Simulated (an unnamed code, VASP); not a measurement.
## BP in two plane-wave programs

Wanted: the spread between two codes on one cell, functional and k mesh. The cell is taken from a series of runs on this material, whose earlier steps may have relaxed, scaled, displaced or heated it; both programs get it as it stands.

Main program and level: unnamed-code development build; plane waves, with VASP 6.6.1 beside it; PBEsol.

In doubt: GW ran without a cut-off Coulomb interaction for the vacuum (step 3), so the values of those runs are not to be relied on.

**1. Starting point**

The cell holds 2 atoms: 1 B and 1 P. Its edges and angles: a = 3.195 Å, b = 3.195 Å, c = 20.000 Å, α = 90.0°, β = 90.0°, γ = 120.0°. Vacuum lies along c.

Coordinates:

```xyz
2
Lattice="3.1952 0.0000 0.0000 -1.5976 2.7671 0.0000 0.0000 0.0000 20.0000" Properties=species:S:1:pos:R:3
B     0.0000    1.8447   10.0000
P     1.5976    0.9224   10.0000
```

**2. VASP: G0W0 gap, PBEsol**

Quasiparticle shifts depend on high empty states and on the cores, so they are the hardest test of two PAW sets.

Lines of VASP's logs that name or quote its potential files are left out.

The run reads the wave functions of an earlier VASP run, which isn't shown here.

The input, INCAR:

```
SYSTEM = BP
PREC = Accurate
ENCUT = 340
ISMEAR = 0
SIGMA = 0.01
LREAL = .FALSE.
GGA = PS
NBANDS = 167
ALGO = EVGW0
NELMGW = 1
ENCUTGW = 55
NOMEGA = 64
PRECFOCK = Fast
NBANDSGW = 12
LWAVE = .FALSE.
LCHARG = .FALSE.
```

The input, POSCAR:

```
BP
1.0
    3.1951624472      0.0000000000      0.0000000000
   -1.5975812236      2.7670918485      0.0000000000
    0.0000000000      0.0000000000     20.0000000000
B P
1 1
Direct
    0.3333333333      0.6666666667      0.5000000000
    0.6666666667      0.3333333333      0.5000000000
```

The input, KPOINTS:

```
Automatic mesh
0
Gamma
6 6 1
0 0 0
```

Potentials, in the order of the species: B_GW and P_GW (PBE family, release 64).

On the command line:

```console
export OMP_NUM_THREADS=4
mpirun -np 1 vasp_std
```

Numbers of over 12 decimals in the logs are rounded to 6 here.

Log:

```text
[banner, memory and clock lines left out]
running    1 mpi-ranks, on    1 nodes
 distrk:  each k-point on    1 cores,    1 groups
 distr:  one band on    1 cores,    1 groups
 Offloading initialized ...    1 GPUs detected
 POSCAR found type information on POSCAR B P
 POSCAR found :  2 types and       2 ions
|                                                                             |
|               ----> ADVICE to this user running VASP <----                  |
|                                                                             |
|     You enforced a specific xc type in the INCAR file but a different       |
|     [... a line on the potential file left out ...]
|     I HOPE YOU KNOW WHAT YOU ARE DOING!                                     |
|                                                                             |

|                                                                             |
|           W    W    AA    RRRRR   N    N  II  N    N   GGGG   !!!           |
|           W    W   A  A   R    R  NN   N  II  NN   N  G    G  !!!           |
|           W    W  A    A  R    R  N N  N  II  N N  N  G       !!!           |
|           W WW W  AAAAAA  RRRRR   N  N N  II  N  N N  G  GGG   !            |
|           WW  WW  A    A  R   R   N   NN  II  N   NN  G    G                |
|           W    W  A    A  R    R  N    N  II  N    N   GGGG   !!!           |
|                                                                             |
|     The default for ENCUTGWSOFT is different in this version of VASP.       |
|     please manually set ENCUTGWSOFT =55 in the INCAR file.                  |
|                                                                             |

 LDA part: xc-table for (Slater+PW92), standard interpolation
 found WAVECAR, reading the header
 POSCAR, INCAR and KPOINTS ok, starting setup
 FFT: planning ... GRIDC
 FFT: planning ... GRID_SOFT
 FFT: planning ... GRID
 reading WAVECAR
 the WAVECAR file was read successfully
 initial charge from wavefunction

 The Fermi energy was updated, please check that it is located mid-gap
 values below the HOMO (VB) or above the LUMO (CB) will cause erroneous energies
 E-fermi :  -3.1448

 calculate exact exchange contribution
 the WAVEDER file was read successfully
energies w=
    0.000    0.000    0.357    0.000    0.713    0.000    1.067    0.000
    1.419    0.000    1.768    0.000    2.114    0.000    2.456    0.000
    2.793    0.000    3.127    0.000    3.455    0.000    3.779    0.000
    4.099    0.000    4.414    0.000    4.725    0.000    5.033    0.000
    5.338    0.000    5.639    0.000    5.939    0.000    6.236    0.000
    6.533    0.000    6.829    0.000    7.124    0.000    7.421    0.000
    7.719    0.000    8.019    0.000    8.322    0.000    8.629    0.000
    8.940    0.000    9.257    0.000    9.581    0.000    9.913    0.000
   10.254    0.000   10.606    0.000   10.969    0.000   11.346    0.000
   11.740    0.000   12.151    0.000   12.582    0.000   13.037    0.000
   13.518    0.000   14.029    0.000   14.576    0.000   15.162    0.000
   15.794    0.000   16.480    0.000   17.228    0.000   18.049    0.000
   18.956    0.000   19.966    0.000   21.098    0.000   22.379    0.000
   23.843    0.000   25.532    0.000   27.506    0.000   29.844    0.000
   32.659    0.000   36.112    0.000   40.449    0.000   46.054    0.000
   53.568    0.000   64.157    0.000   80.159    0.000  107.092    0.000
 responsefunction array rank=     174
 LDA part: xc-table for (Slater+PW92), standard interpolation

 allocating  64 responsefunctions rank=   174
 shmem allocating  64 responsefunctions rank=   174
 response function shared by NCSHMEM nodes    1
 Doing            64  frequencies on each core in blocks of            64
NQ=   1    0.0000    0.0000    0.0000,
|.........|.........|.........|.........|.........|.........|.........|.........
 performed         75000 updates of chi_q(r,r)
 total number of BLAS operations         11.59 Gflops
NQ=   2    0.1667    0.0000    0.0000,
|.........|.........|.........|.........|.........|.........|.........|.........
 performed        230000 updates of chi_q(r,r)
 total number of BLAS operations         42.19 Gflops
NQ=   3    0.3333    0.0000    0.0000,
|.........|.........|.........|.........|.........|.........|.........|.........
 performed        385000 updates of chi_q(r,r)
 total number of BLAS operations         74.77 Gflops
NQ=   4    0.5000    0.0000    0.0000,
|.........|.........|.........|.........|.........|.........|.........|.........
 performed        504000 updates of chi_q(r,r)
 total number of BLAS operations        102.30 Gflops
NQ=   5    0.1667    0.1667    0.0000,
|.........|.........|.........|.........|.........|.........|.........|.........
 performed        671000 updates of chi_q(r,r)
 total number of BLAS operations        136.54 Gflops
NQ=   6    0.3333    0.1667    0.0000,
|.........|.........|.........|.........|.........|.........|.........|.........
 performed        862000 updates of chi_q(r,r)
 total number of BLAS operations        180.23 Gflops
NQ=   7    0.3333    0.3333    0.0000,
|.........|.........|.........|.........|.........|.........|.........|.........
 performed        957000 updates of chi_q(r,r)
 total number of BLAS operations        203.25 Gflops
 resolving degeneracies of screened two electron integrals

 calculate QP shifts <psi_nk| G(iteration)W_0 |psi_nk>: iteration 1
 entering main loop
```

Parts of OUTCAR (step 2):

```text
ion  position               nearest neighbor table
   1  0.333  0.667  0.500-   2 1.84   2 1.84   2 1.84
   2  0.667  0.333  0.500-   1 1.84   1 1.84   1 1.84

  LATTYP: Found a hexagonal cell.
 ALAT       =     3.1951624472
 C/A-ratio  =     6.2594626503

 Subroutine GETGRP returns: Found 12 space group operations
 (whereof 12 operations were pure point group operations)

The static configuration has the point symmetry D_3h.

 Found      7 irreducible k-points:

   k-points           NKPTS =      7   k-points in BZ     NKDIM =     36   number of bands    NBANDS=    167

   dimension x,y,z NGX =    20 NGY =   20 NGZ =  120
   dimension x,y,z NGXF=    40 NGYF=   40 NGZF=  240

   ENCUT  =  340.0 eV  24.99 Ry    5.00 a.u.   4.80  4.80 30.07*2*pi/ulx,y,z

   NELECT =       8.0000    total number of electrons

  energy-cutoff  :      340.00
  volume of cell :      176.83
      direct lattice vectors                 reciprocal lattice vectors
     3.195162447  0.000000000  0.000000000     0.312973133  0.180695122 -0.000000000
    -1.597581224  2.767091848  0.000000000     0.000000000  0.361390245  0.000000000
     0.000000000  0.000000000 20.000000000     0.000000000 -0.000000000  0.050000000

 k-points in reciprocal lattice and weights: Automatic mesh
   0.00000000  0.00000000  0.00000000       0.028
   0.16666667  0.00000000  0.00000000       0.167
   0.33333333  0.00000000  0.00000000       0.167
   0.50000000  0.00000000  0.00000000       0.083
   0.16666667  0.16666667  0.00000000       0.167
   0.33333333  0.16666667  0.00000000       0.333
   0.33333333  0.33333333  0.00000000       0.056

 E-fermi :  -3.1448

 QP shifts <psi_nk| G(iteration)W_0 |psi_nk>: iteration 1
 for sc-GW calculations column KS-energies equals QP-energies in previous step
 and V_xc(KS)=  KS-energies - (<T + V_ion + V_H > + <T+V_H+V_ion>^1  + <V_x>^1)
 k-point   1 :       0.0000    0.0000    0.0000
  band No.  KS-energies  QP-energies   sigma(KS)   V_xc(KS)     V^pw_x(r,r')   Z            occupation Imag(sigma)
      1     -17.3354     -17.5722     -12.7030     -12.3056     -20.2819       0.5957       2.0000       1.3715
      2      -7.8126      -8.1663     -10.7434     -10.1923     -13.9986       0.6418       2.0000       0.3479
      3      -5.1945      -5.4331     -13.8646     -13.5247     -16.1732       0.7018       2.0000       0.0596
      4      -5.1945      -5.4331     -13.8646     -13.5247     -16.1732       0.7018       2.0000       0.0596
      5       0.2399       0.1961      -4.2020      -4.1445      -1.5535       0.7612       0.0000      -0.0668
      6       1.0924       2.1199     -10.4987     -11.9848      -6.4499       0.6914       0.0000      -0.0970
      7       1.0924       2.1199     -10.4987     -11.9848      -6.4499       0.6914       0.0000      -0.0970
      8       1.4184       0.9713      -1.9671      -1.4183      -0.2901       0.8147       0.0000      -0.0509
    ...

 k-point   2 :       0.1667    0.0000    0.0000
  band No.  KS-energies  QP-energies   sigma(KS)   V_xc(KS)     V^pw_x(r,r')   Z            occupation Imag(sigma)
      1     -16.9097     -17.1222     -12.7060     -12.3431     -20.1370       0.5855       2.0000       1.2682
      2      -7.3496      -7.6589     -10.7542     -10.2435     -13.7560       0.6057       2.0000       0.2655
      3      -7.0059      -7.2940     -13.5489     -13.1193     -16.4542       0.6706       2.0000       0.1165
      4      -5.8870      -6.1558     -13.7012     -13.3135     -16.1847       0.6933       2.0000       0.0698
      5       0.3936       1.2569      -9.6582     -10.8916      -5.8487       0.7000       0.0000      -0.0877
      6       0.8401       0.8969      -4.7242      -4.7994      -1.9367       0.7553       0.0000      -0.0718
      7       1.9494       1.5140      -2.0262      -1.4894      -0.3044       0.8111       0.0000      -0.0551
      8       2.2469       1.4974      -1.2856      -0.3979      -0.1317       0.8443       0.0000      -0.0424
    ...

 k-point   3 :       0.3333    0.0000    0.0000
  band No.  KS-energies  QP-energies   sigma(KS)   V_xc(KS)     V^pw_x(r,r')   Z            occupation Imag(sigma)
      1     -15.6983     -15.9463     -12.8745     -12.4768     -19.7363       0.6235       2.0000       1.1399
      2     -10.0439     -10.3566     -13.1514     -12.6548     -17.4021       0.6297       2.0000       0.3785
      3      -6.8473      -7.1526     -13.5811     -13.1292     -16.4079       0.6754       2.0000       0.0862
      4      -6.0236      -6.3303     -10.9045     -10.4275     -13.0050       0.6429       2.0000       0.1417
      5      -0.4074       0.5087     -10.1718     -11.4641      -6.3817       0.7089       0.0000      -0.0774
      6      -0.0382       0.5892      -9.7906     -10.7252      -5.7848       0.6713       0.0000      -0.1910
      7       2.3309       2.2980      -4.3096      -4.2655      -1.4423       0.7452       0.0000      -0.0983
      8       3.5516       3.1356      -2.1516      -1.6363      -0.3296       0.8072       0.0000      -0.0717
    ...

 k-point   4 :       0.5000    0.0000    0.0000
  band No.  KS-energies  QP-energies   sigma(KS)   V_xc(KS)     V^pw_x(r,r')   Z            occupation Imag(sigma)
      1     -14.4859     -14.7990     -13.2006     -12.7339     -19.4201       0.6707       2.0000       1.0381
      2     -11.9557     -12.3193     -12.8530     -12.2946     -17.9627       0.6512       2.0000       0.5633
      3      -7.2205      -7.5337     -13.5505     -13.0768     -16.5218       0.6610       2.0000       0.0886
      4      -4.6531      -4.9262     -11.2052     -10.8035     -12.4500       0.6799       2.0000       0.0619
      5      -2.1521      -1.5903      -9.4053     -10.2065      -6.4229       0.7012       0.0000      -0.0667
      6      -0.7355       0.1565     -10.1357     -11.3944      -6.4018       0.7087       0.0000      -0.0732
      7       4.3241       4.5184      -5.8738      -6.1418      -2.2309       0.7250       0.0000      -0.2237
      8       5.3158       5.1553      -3.6952      -3.4815      -0.8467       0.7513       0.0000      -0.1810
    ...

[... 3 further parts left out ...]
```

(Continued in part 2 of 2.)

[Lines on the potential files, build, host, timing and source positions are cut from VASP's logs without a mark.]

[Logs are printed without paths, hosts, clocks, repeated set-up lines and the standing remarks that a program may print on its own settings, such as how far it seeks lower states.]

[Hosts, paths, dates, database ids (printed as entryN), source tags and the programs' standing remarks are cut or masked in the printed files.]

[VASP runs that did not converge can be left out without a line of their own.]
